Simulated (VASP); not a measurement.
OSZICAR of a VASP run on Sn (diamond):

### OSZICAR
```
       N       E                     dE             d eps       ncg     rms          rms(c)
DAV:   1     0.190334408773E+03    0.19033E+03   -0.13132E+04  2272   0.189E+03
DAV:   2     0.103151179897E+02   -0.18002E+03   -0.17787E+03  2274   0.397E+02
DAV:   3    -0.704341703040E+01   -0.17359E+02   -0.17233E+02  2508   0.137E+02
DAV:   4    -0.759211087930E+01   -0.54869E+00   -0.54790E+00  2582   0.267E+01
DAV:   5    -0.761241312801E+01   -0.20302E-01   -0.20302E-01  3118   0.471E+00    0.300E+00
DAV:   6    -0.757631222953E+01    0.36101E-01   -0.27238E-02  2746   0.234E+00    0.177E+00
DAV:   7    -0.755917138065E+01    0.17141E-01   -0.49363E-02  2354   0.255E+00    0.169E-01
DAV:   8    -0.756109505314E+01   -0.19237E-02   -0.58137E-03  2436   0.101E+00    0.596E-02
DAV:   9    -0.756157008386E+01   -0.47503E-03   -0.69836E-04  2818   0.177E-01    0.189E-02
DAV:  10    -0.756158405435E+01   -0.13970E-04   -0.44946E-05  2720   0.664E-02    0.589E-03
DAV:  11    -0.756158914048E+01   -0.50861E-05   -0.90242E-06  1834   0.244E-02    0.190E-03
DAV:  12    -0.756158923455E+01   -0.94068E-07   -0.36940E-07  1516   0.928E-03
   1 F= -.75615892E+01 E0= -.75609019E+01  d E =-.756159E+01
       N       E                     dE             d eps       ncg     rms          rms(c)
DAV:   1    -0.755721002764E+01    0.43791E-02   -0.15945E+01  2432   0.293E+01    0.772E-01
DAV:   2    -0.760855256259E+01   -0.51343E-01   -0.51884E-01  3312   0.675E+00    0.255E-01
DAV:   3    -0.760885048160E+01   -0.29792E-03   -0.47094E-03  2502   0.724E-01    0.207E-01
DAV:   4    -0.760886913332E+01   -0.18652E-04   -0.41672E-04  3422   0.244E-01    0.991E-02
DAV:   5    -0.760888315080E+01   -0.14017E-04   -0.56012E-05  3042   0.905E-02    0.469E-03
DAV:   6    -0.760888457562E+01   -0.14248E-05   -0.88742E-06  2404   0.401E-02    0.496E-03
DAV:   7    -0.760888476961E+01   -0.19398E-06   -0.96785E-07  1706   0.101E-02
   2 F= -.76088848E+01 E0= -.76085698E+01  d E =-.472955E-01
       N       E                     dE             d eps       ncg     rms          rms(c)
DAV:   1    -0.760390982764E+01    0.49747E-02   -0.40012E+00  2426   0.143E+01    0.364E-01
DAV:   2    -0.761589928632E+01   -0.11989E-01   -0.12099E-01  3324   0.342E+00    0.115E-01
DAV:   3    -0.761598405510E+01   -0.84769E-04   -0.10188E-03  2490   0.326E-01    0.971E-02
DAV:   4    -0.761599430501E+01   -0.10250E-04   -0.81198E-05  3426   0.105E-01    0.464E-02
DAV:   5    -0.761599797219E+01   -0.36672E-05   -0.68380E-06  2320   0.334E-02    0.615E-03
DAV:   6    -0.761599808352E+01   -0.11133E-06   -0.91953E-07  1210   0.150E-02
   3 F= -.76159981E+01 E0= -.76154201E+01  d E =-.544088E-01
       N       E                     dE             d eps       ncg     rms          rms(c)
DAV:   1    -0.761586640688E+01    0.13157E-03   -0.10406E-01  2430   0.228E+00    0.556E-02
DAV:   2    -0.761616664430E+01   -0.30024E-03   -0.30097E-03  3322   0.552E-01    0.180E-02
DAV:   3    -0.761616911377E+01   -0.24695E-05   -0.25613E-05  2532   0.478E-02    0.161E-02
DAV:   4    -0.761616948575E+01   -0.37198E-06   -0.20011E-06  1432   0.147E-02
   4 F= -.76161695E+01 E0= -.76155638E+01  d E =-.545803E-01
       N       E                     dE             d eps       ncg     rms          rms(c)
DAV:   1    -0.761612448140E+01    0.44632E-04   -0.15905E-02  2432   0.890E-01    0.206E-02
DAV:   2    -0.761617082205E+01   -0.46341E-04   -0.46498E-04  3326   0.217E-01    0.804E-03
DAV:   3    -0.761617124699E+01   -0.42494E-06   -0.39420E-06  2374   0.188E-02
   5 F= -.76161712E+01 E0= -.76155633E+01  d E =-.545820E-01
       N       E                     dE             d eps       ncg     rms          rms(c)
DAV:   1    -0.761597399325E+01    0.19683E-03   -0.37364E-01  2430   0.431E+00    0.106E-01
DAV:   2    -0.761705513170E+01   -0.10811E-02   -0.10843E-02  3324   0.105E+00    0.331E-02
DAV:   3    -0.761706423330E+01   -0.91016E-05   -0.91137E-05  2530   0.906E-02    0.296E-02
DAV:   4    -0.761706559082E+01   -0.13575E-05   -0.78958E-06  2916   0.275E-02    0.576E-03
DAV:   5    -0.761706564212E+01   -0.51302E-07   -0.56677E-07  1172   0.750E-03
   6 F= -.76170656E+01 E0= -.76163642E+01  d E =-.894395E-03
       N       E                     dE             d eps       ncg     rms          rms(c)
DAV:   1    -0.761695869920E+01    0.10689E-03   -0.71056E-02  2436   0.188E+00    0.472E-02
DAV:   2    -0.761716370188E+01   -0.20500E-03   -0.20542E-03  3318   0.456E-01    0.137E-02
DAV:   3    -0.761716544571E+01   -0.17438E-05   -0.17324E-05  2522   0.392E-02    0.124E-02
DAV:   4    -0.761716569470E+01   -0.24900E-06   -0.12147E-06  1230   0.115E-02
   7 F= -.76171657E+01 E0= -.76164514E+01  d E =-.994448E-03
       N       E                     dE             d eps       ncg     rms          rms(c)
DAV:   1    -0.761715646075E+01    0.89850E-05   -0.13976E-02  2428   0.834E-01    0.205E-02
DAV:   2    -0.761719681469E+01   -0.40354E-04   -0.40440E-04  3326   0.203E-01    0.651E-03
DAV:   3    -0.761719716121E+01   -0.34651E-06   -0.33891E-06  2284   0.175E-02
   8 F= -.76171972E+01 E0= -.76164786E+01  d E =-.314665E-04
```

Q: Which electronic solver shows in the log?

A: It is blocked Davidson (ALGO = Normal, or the opening steps of other solvers). The INCAR had ALGO = Normal.

Q: Can the final energy be trusted as converged?

A: The run converged. It stopped with EDIFF = 1E-6, NELM = 100, NSW = 40 and EDIFFG = -0.01 after 8 ionic steps (PBE GGA, plane waves, VASP's PBE PAW potentials (set 64)).

The compound is Sn in the diamond structure, grey tin, stable below 13 °C. In the starting cell atoms are displaced from their ideal sites. This run relaxes the ions in a fixed cell. The displaced start has only inversion symmetry, which two like atoms in a cell always keep, so symmetry held back no movement of the ions within this cell. The k-mesh is coarse (spacing up to 0.33 per Å, 2π included), so the numbers may not be converged in it.
